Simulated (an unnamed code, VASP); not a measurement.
**One calculation of LiSi, two programs**

```
Li Si
1.0
     2.75755    0.00000    0.00000
    -1.37878    2.38811    0.00000
     0.00000    0.00000    4.34531
Li Si
1 1
Cartesian
  1.3788 0.7960 2.1727
  0.0000 1.5921 0.0000
```

Alike in both runs: functional PBE; k mesh 6 × 6 × 4; occupations gaussian, width 0.1 eV; no spin polarisation.

The unnamed code relaxed the structure, and its values are those at the end. VASP's run is a single point on that final structure, the one shown.

```csv
,VASP,unnamed code
version,VASP 6.6.1,unnamed code
potentials or method,"VASP PAW PBE potentials, release 64 (Li_sv, Si), cutoff 750 eV","scalar-relativistic, plane waves, PAW"
valence electrons in the cell,7,7
```

VASP gave:

- gap on the k mesh at the Fermi level (eV): none
- pressure (GPa): -0.4

Problem. What did the unnamed code give for the same quantities?

Solution. gap on the k mesh at the Fermi level (eV): none; pressure (GPa): -0.2.

A gap of «none» marks a metal or a gap that the smearing closes.

The k mesh is coarse, so the values compare programs but aren't converged.

Time and hardware:

|  | unnamed code | VASP |
| --- | --- | --- |
| wall time | 5.7 s | not given |
| run on | 1 thread | 1 core |
| processor | AMD EPYC 7R43 (Zen 3) | AMD EPYC 7R13 (Zen 3) |
| launch command | `dft run input.yaml --threads 1 --pin off --max-ram 2048MiB --backend cpu --events-out ev --progress --plain --runs-dir out` | `mpirun -np 1 vasp_std > vasp.out` |

Each run was timed once on a host shared with other jobs, which can slow it. The unnamed code's time covers its whole relaxation, of 6 steps. The unnamed code was a development build.
